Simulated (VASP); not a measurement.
# Cu4SeS: structure and properties in VASP, part 2 of 5

Wanted: the relaxed cell of Cu4SeS and its properties. The cell is invented: it takes the structure of a Materials Project entry for Cu2Se (space group 44 there), with some of its atoms replaced by other elements, volume scaled by an estimate. It may not be a known or stable phase. The atoms of the start are displaced at random from the sites of a C2 cell.

VASP 6.6.1, plane waves and PAW; the level of theory is named at each step.

So far, gap on the k-mesh (eV): step 2 (rough relaxation of the start cell) 0.607.

## (3) Relaxing cell and atoms (PBE + D4)

Level of this step: PBE with D4; plane waves and PAW (Se, Cu, S); invented cell (VASP).

Properties are meant for the cell that this level of theory prefers, so cell and atoms are relaxed first (ISIF = 3) until forces and stress are small; EDIFFG sets the threshold.

Input file INCAR:

```
SYSTEM = Cu4SeS
PREC = Accurate
ENCUT = 400
EDIFF = 1E-06
NELM = 100
ISMEAR = 0
SIGMA = 0.05
LREAL = .FALSE.
ALGO = Normal
GGA = PE
IVDW = 13
NBANDS = 34
LASPH = .TRUE.
LORBIT = 11
LWAVE = .FALSE.
LCHARG = .FALSE.
KPAR = 2
IBRION = 2
NSW = 60
ISIF = 3
EDIFFG = -0.01
```

Input file POSCAR:

```
Cu4SeS
1.0
    3.6558994800     -1.9280378700      0.0000000000
    3.6558994800      1.9280378700      0.0000000000
   -3.4538028000      0.0000000000      6.5798478300
Se Cu S
1 4 1
Direct
    0.4844462240      0.5155537760      0.5000000000
    0.9902439260      0.7529940510      0.6691531290
    0.4580624410      0.2241264360      0.1366140640
    0.2470059490      0.0097560750      0.3308468710
    0.7758735640      0.5419375590      0.8633859360
    0.9336199910      0.0663800090      0.0000000000
```

Input file KPOINTS:

```
Automatic mesh
0
Gamma
7 7 4
0 0 0
```

PAW data sets: Se, Cu and S (PBE family, release 64).

The cell reached was symmetrised within 0.01 Å before this step, which raises the operations from 1 to 2, which the run then keeps.

Run with:

```console
$ mpirun -np 2 vasp_std
```

Output:

```text
[... set-up lines as in an earlier step ...]
 entering main loop
       N       E                     dE             d eps       ncg     rms          rms(c)
DAV:   1     0.438594678672E+03    0.43859E+03   -0.21002E+04  4080   0.196E+03
DAV:   2     0.232651673983E+02   -0.41533E+03   -0.40595E+03  4084   0.401E+02
DAV:   3    -0.233563919187E+02   -0.46622E+02   -0.45329E+02  5352   0.171E+02
DAV:   4    -0.257293388299E+02   -0.23729E+01   -0.23504E+01  6410   0.411E+01
DAV:   5    -0.257605674175E+02   -0.31229E-01   -0.31194E-01  6430   0.583E+00    0.173E+01
DAV:   6    -0.249645763762E+02    0.79599E+00   -0.51211E+01  5372   0.132E+02    0.114E+01
DAV:   7    -0.227127907571E+02    0.22518E+01   -0.12015E+01  4802   0.774E+01    0.419E+00
DAV:   8    -0.228220967900E+02   -0.10931E+00   -0.19438E+00  5916   0.312E+01    0.253E+00
DAV:   9    -0.227725375027E+02    0.49559E-01   -0.51887E-01  5282   0.298E+01    0.134E+00
DAV:  10    -0.227453740997E+02    0.27163E-01   -0.13380E-01  6284   0.117E+01    0.381E-01
DAV:  11    -0.227464132875E+02   -0.10392E-02   -0.35121E-02  6744   0.348E+00    0.100E-01
DAV:  12    -0.227469088767E+02   -0.49559E-03   -0.57043E-03  4996   0.162E+00    0.748E-02
DAV:  13    -0.227468900978E+02    0.18779E-04   -0.60730E-04  5086   0.107E+00    0.516E-02
DAV:  14    -0.227468918440E+02   -0.17462E-05   -0.13606E-04  6200   0.161E-01    0.323E-02
DAV:  15    -0.227468813913E+02    0.10453E-04   -0.22337E-05  7600   0.169E-01    0.146E-02
DAV:  16    -0.227468791271E+02    0.22642E-05   -0.17170E-05  6158   0.719E-02    0.603E-03
DAV:  17    -0.227468789867E+02    0.14033E-06   -0.21475E-06  2544   0.301E-02
   1 F= -.25494546E+02 E0= -.25494546E+02  d E =-.254945E+02
 curvature:   0.00 expect dE= 0.000E+00 dE for cont linesearch  0.000E+00
 trial: gam= 0.00000 g(F)=  0.363E-03 g(S)=  0.123E-03 ort = 0.000E+00 (trialstep = 0.100E+01)
 search vector abs. value=  0.486E-03
 bond charge predicted
       N       E                     dE             d eps       ncg     rms          rms(c)
DAV:   1    -0.227538047508E+02   -0.69256E-02   -0.14134E-01  6150   0.397E+00    0.427E-01
DAV:   2    -0.227523766176E+02    0.14281E-02   -0.31810E-02  4324   0.340E+00    0.195E-01
DAV:   3    -0.227513129162E+02    0.10637E-02   -0.66561E-03  4248   0.173E+00    0.706E-02
DAV:   4    -0.227512781074E+02    0.34809E-04   -0.58312E-04  6226   0.556E-01    0.430E-02
DAV:   5    -0.227512581007E+02    0.20007E-04   -0.65281E-05  5788   0.370E-01    0.275E-02
DAV:   6    -0.227512552007E+02    0.29000E-05   -0.84006E-05  7072   0.178E-01    0.120E-02
DAV:   7    -0.227512505975E+02    0.46031E-05   -0.20815E-05  6136   0.119E-01    0.559E-03
DAV:   8    -0.227512506241E+02   -0.26526E-07   -0.12307E-06  2246   0.238E-02
   2 F= -.25494812E+02 E0= -.25494812E+02  d E =-.265787E-03
[... from here on, the cycles between the ionic steps are left out ...]
   3 F= -.25494848E+02 E0= -.25494848E+02  d E =-.301558E-03
   4 F= -.25495036E+02 E0= -.25495036E+02  d E =-.188335E-03
   5 F= -.25495413E+02 E0= -.25495413E+02  d E =-.565052E-03
   6 F= -.25495320E+02 E0= -.25495320E+02  d E =-.471742E-03
   7 F= -.25495512E+02 E0= -.25495512E+02  d E =-.663772E-03
   8 F= -.25495651E+02 E0= -.25495651E+02  d E =-.139439E-03
   9 F= -.25495745E+02 E0= -.25495745E+02  d E =-.233593E-03
  10 F= -.25495889E+02 E0= -.25495889E+02  d E =-.377371E-03
  11 F= -.25496018E+02 E0= -.25496017E+02  d E =-.505754E-03
  12 F= -.25496103E+02 E0= -.25496103E+02  d E =-.858371E-04
  13 F= -.25496303E+02 E0= -.25496303E+02  d E =-.285163E-03
  14 F= -.25496463E+02 E0= -.25496463E+02  d E =-.445284E-03
  15 F= -.25496563E+02 E0= -.25496563E+02  d E =-.999720E-04
  16 F= -.25496820E+02 E0= -.25496820E+02  d E =-.356974E-03
  17 F= -.25497126E+02 E0= -.25497126E+02  d E =-.663590E-03
  18 F= -.25496889E+02 E0= -.25496889E+02  d E =-.426144E-03
  19 F= -.25497172E+02 E0= -.25497172E+02  d E =-.709356E-03
  20 F= -.25497341E+02 E0= -.25497341E+02  d E =-.169097E-03
  21 F= -.25497341E+02 E0= -.25497341E+02  d E =-.169067E-03
  22 F= -.25497323E+02 E0= -.25497323E+02  d E =-.150789E-03
  23 F= -.25497336E+02 E0= -.25497336E+02  d E =-.164095E-03
  24 F= -.25497339E+02 E0= -.25497339E+02  d E =-.166914E-03
  25 F= -.25497340E+02 E0= -.25497340E+02  d E =-.167857E-03
  26 F= -.25497340E+02 E0= -.25497340E+02  d E =-.168167E-03
  27 F= -.25497412E+02 E0= -.25497412E+02  d E =-.714257E-04
  28 F= -.25497446E+02 E0= -.25497446E+02  d E =-.105874E-03
  29 F= -.25497489E+02 E0= -.25497489E+02  d E =-.430808E-04
 trial-energy change:   -0.000043  1 .order   -0.000047   -0.000075   -0.000019
 step:   1.9493(harm=  1.9493)  dis= 0.00179  next Energy=   -25.497497 (dE=-0.504E-04)
 bond charge predicted
       N       E                     dE             d eps       ncg     rms          rms(c)
DAV:   1    -0.227505488714E+02   -0.22523E-03   -0.66575E-03  4252   0.497E-01    0.241E-02
DAV:   2    -0.227505596017E+02   -0.10730E-04   -0.22089E-04  6508   0.174E-01    0.101E-02
DAV:   3    -0.227505579325E+02    0.16692E-05   -0.17283E-05  5464   0.807E-02    0.646E-03
DAV:   4    -0.227505574038E+02    0.52865E-06   -0.10864E-06  2258   0.286E-02
  30 F= -.25497493E+02 E0= -.25497493E+02  d E =-.468301E-04
 curvature:  -2.55 expect dE=-0.881E-04 dE for cont linesearch -0.336E-06
 trial: gam= 0.43660 g(F)=  0.901E-05 g(S)=  0.256E-04 ort = 0.422E-05 (trialstep = 0.154E+01)
 search vector abs. value=  0.641E-04
 reached required accuracy - stopping structural energy minimisation
```

It took 17 min on 2 MPI ranks of Intel Xeon Platinum 8488C (Sapphire Rapids), shared host; peak memory 0.52 GiB; 31 min of CPU time.

Parts of OUTCAR (step 3):

```text
  LATTYP: Found a base centered monoclinic cell.
 ALAT       =     7.3117989600
 B/A-ratio  =     0.5273771559
 C/A-ratio  =     1.0163337576
 COS(beta)  =    -0.4647687769

 Subroutine GETGRP returns: Found  2 space group operations
 (whereof  2 operations were pure point group operations)

The static configuration has the point symmetry C_2 .

 Found     60 irreducible k-points:

   k-points           NKPTS =     60   k-points in BZ     NKDIM =     60   number of bands    NBANDS=     34

   dimension x,y,z NGX =    28 NGY =   28 NGZ =   48
   dimension x,y,z NGXF=    56 NGYF=   56 NGZF=   96

   ENCUT  =  400.0 eV  29.40 Ry    5.42 a.u.   6.74  6.74 12.12*2*pi/ulx,y,z

   NELECT =      56.0000    total number of electrons

 E-fermi :   6.7516

 k-point     1 :       0.0000    0.0000    0.0000
  band No.  band energies     occupation
    ...
     24       4.9912      2.00000
     25       5.1261      2.00000
     26       5.7533      2.00000
     27       5.9320      2.00000
     28       6.2742      2.00000
     29       6.9006      0.00003
     30       7.6014      0.00000
     31      10.2088      0.00000
     32      11.2165      0.00000
     33      11.4625      0.00000
    ...

 k-point     2 :       0.1429    0.0000   -0.0000
  band No.  band energies     occupation
    ...
     24       4.7841      2.00000
     25       4.8444      2.00000
     26       5.4208      2.00000
     27       5.7994      2.00000
     28       6.2870      2.00000
     29       7.2663      0.00000
     30       8.3223      0.00000
     31       9.8786      0.00000
     32      10.4221      0.00000
     33      10.9359      0.00000
    ...

  DFT-D4 for vdW energy calculation

  Edisp (eV):   -2.74694

  Total      -0.04581    -0.02161     0.01936     0.00000     0.00000    -0.01095
  in kB      -0.79124    -0.37323     0.33439     0.00000     0.00000    -0.18917
  external pressure =       -0.28 kB  Pullay stress =        0.00 kB

  energy-cutoff  :      400.00
  volume of cell :       92.76
      direct lattice vectors                 reciprocal lattice vectors
     3.649135771 -1.934703643  0.015390199     0.136717917 -0.258437514  0.071328477
     3.649135771  1.934703643  0.015390199     0.136717917  0.258437514  0.071328477
    -3.419750515  0.000000000  6.554761637    -0.000642011  0.000000000  0.152225899

 POSITION                                       TOTAL-FORCE (eV/Angst)
 -----------------------------------------------------------------------------------
      1.93926      0.00812      3.29277        -0.000000     -0.006162     -0.000000
      4.09639     -0.46894      4.41299        -0.001286      0.000565      0.001477
      2.01244     -0.42399      0.88651         0.002811     -0.001005     -0.006043
     -0.21787     -0.46894      2.17255         0.001286      0.000565     -0.001477
      1.86608     -0.42399      5.69904        -0.002811     -0.001005      0.006043
      3.64914     -1.66312      0.01539         0.000000      0.007041      0.000000
 -----------------------------------------------------------------------------------
    total drift:                               -0.000001     -0.000204     -0.000000

  FREE ENERGIE OF THE ION-ELECTRON SYSTEM (eV)
  ---------------------------------------------------
  free  energy   TOTEN  =       -25.4974930138 eV

  energy  without entropy=      -25.4974929728  energy(sigma->0) =      -25.49749299

 total charge
# of ion       s       p       d       tot
------------------------------------------
    1        1.437   2.376   0.085   3.897
    2        0.377   0.319   9.273   9.969
    3        0.389   0.358   9.264  10.011
    4        0.377   0.319   9.273   9.969
    5        0.389   0.358   9.264  10.011
    6        1.307   2.385   0.000   3.692
--------------------------------------------------
tot          4.274   6.116  37.158  47.548

[... 1 part as in an earlier step ...]

[... 7 further parts left out ...]
```

This mesh shows a gap, but another run on the same cell finds none, so it misses the points where the bands meet. The run keeps the 2 symmetry operations of its start, so it cannot find a distortion of lower symmetry.

Relaxation path (22 of 30):

| step | energy less that of the first step (eV) | largest force (eV/Å) | pressure (GPa) | volume (Å³) |
| --- | --- | --- | --- | --- |
| 1 | 0.0000 | 0.0556 | 0.11 | 92.76 |
| 2 | -0.0003 | 0.0423 | -0.21 | 92.90 |
| 4 | -0.0005 | 0.0323 | -0.12 | 92.91 |
| 5 | -0.0009 | 0.0338 | -0.03 | 92.83 |
| 7 | -0.0010 | 0.0419 | -0.03 | 92.76 |
| 8 | -0.0011 | 0.0417 | 0.16 | 92.73 |
| 9 | -0.0012 | 0.0413 | 0.04 | 92.71 |
| 11 | -0.0015 | 0.0398 | 0.28 | 92.56 |
| 12 | -0.0016 | 0.0379 | 0.15 | 92.59 |
| 13 | -0.0018 | 0.0313 | 0.09 | 92.66 |
| 15 | -0.0020 | 0.0230 | -0.08 | 92.82 |
| 16 | -0.0023 | 0.0183 | -0.01 | 92.84 |
| 18 | -0.0023 | 0.0349 | -0.27 | 92.98 |
| 19 | -0.0026 | 0.0201 | -0.16 | 92.91 |
| 20 | -0.0028 | 0.0163 | 0.07 | 92.69 |
| 22 | -0.0028 | 0.0172 | -0.04 | 92.77 |
| 23 | -0.0028 | 0.0168 | -0.05 | 92.74 |
| 24 | -0.0028 | 0.0163 | -0.04 | 92.72 |
| 26 | -0.0028 | 0.0163 | 0.05 | 92.71 |
| 27 | -0.0029 | 0.0122 | -0.02 | 92.72 |
| 29 | -0.0029 | 0.0092 | -0.07 | 92.75 |
| 30 | -0.0029 | 0.0070 | -0.03 | 92.76 |

```csv
cell as run,before,after,change
a (Å),4.133,4.130,-0.1 %
b (Å),4.133,4.130,-0.1 %
c (Å),7.431,7.393,-0.5 %
α (°),114.27,113.91,-0.3 %
β (°),114.27,113.91,-0.3 %
γ (°),55.61,55.86,+0.5 %
volume (Å³/atom),15.46,15.46,-0.0 %
```

The atoms that moved most (Å, as changes of fractional coordinates times the final cell):

```csv
atom,dx,dy,dz,length
Se1,0.000,-0.052,0.000,0.052
Cu5,0.010,0.029,0.019,0.036
Cu3,-0.010,0.029,-0.019,0.036
Cu4,-0.023,-0.010,0.000,0.025
Cu2,0.023,-0.010,0.000,0.025
S6,0.000,0.015,0.000,0.015
```

Final coordinates:

```
Se Cu S
1.0
     3.64914   -1.93470    0.01539
     3.64914    1.93470    0.01539
    -3.41975    0.00000    6.55476
Se Cu S
1 4 1
Direct
  0.49790 0.50210 0.50000
  0.99602 0.75363 0.66914
  0.44795 0.22879 0.13366
  0.24637 0.00398 0.33086
  0.77121 0.55205 0.86634
  0.92981 0.07019 0.00000
```

This step gave:

```yaml
irreducible_k_points: 60
symmetry_operations: 2
free_energy_toten: -25.50 eV
fermi_energy: 6.752 eV
pressure: -0.02767 GPa
scf_cycles_over_all_ionic_steps: 196
```

It ends with a largest force of 0.007 eV/Å and a pressure of -0.03 GPa.

(Part 2 of 5 ends here.)

[Lines on the potential files, build, host, timing and source positions are cut from VASP's logs without a mark.]

[Logs are printed without paths, hosts, clocks, repeated set-up lines and the standing remarks that a program may print on its own settings, such as how far it seeks lower states.]

[Hosts, paths, dates, database ids (printed as entryN), source tags and the programs' standing remarks are cut or masked in the printed files.]

[A measured line is paired with the nearest computed mode of its activity, which favours agreement.]

[In band tables of VASP the shares of atoms and orbitals are scaled to a sum of 1 inside the atoms' spheres.]
